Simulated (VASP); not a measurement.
Input:

```yaml
crystal:
  lattice:
    - [3.46531, 0.00000, 0.00000]
    - [0.00000, 3.46531, 0.00000]
    - [0.00000, 0.00000, 6.05439]
  atoms:
    - { symbol: Cr, position: [0.00000, 0.00000, 0.00000] }
    - { symbol: Cr, position: [0.50000, 0.50000, 0.00000] }
    - { symbol: Se, position: [0.00000, 0.50000, 0.27481] }
    - { symbol: Se, position: [0.50000, 0.00000, 0.72519] }
```

Computed with PBEsol GGA, VASP's PBE PAW potentials (set 64) (plane waves; VASP). Settings: 400 eV cut-off, 8×8×5 Γ-centred mesh, first-order Methfessel-Paxton smearing of 0.10 eV, potentials Cr_pv Se.

The run has a spin-polarised start. Without a dispersion term in the relaxation, distances and binding between the weakly bound layers, chains or molecules are unreliable, and so is what depends on them. Other spin orders were not tried in this run, and one may lie lower.

### Question
Predict the cell moment, energy per atom (σ→0), band gap (on the k-mesh) with the smallest direct gap where there is one.

### Answer

band gap (on the k-mesh): none (metal, semimetal or under 0.01 eV)
cell moment: 0.78 μB
energy per atom (σ→0): -7.345 eV/atom

### Question
Give the moment on each site (PAW-sphere projection).

### Answer

| site | moment (μB) |
|---|---|
| Cr1 | 0.41 |
| Cr2 | 0.41 |
| Se3 | -0.03 |
| Se4 | -0.03 |

Total energies compare only between runs with the same potentials, cut-off and functional.

The structure comes from a computed database's CrSe entry (P4/nmm); how it stands against other phases isn't given here. It was relaxed first, which changed the volume by -8 %. The start is the result of an earlier pass.
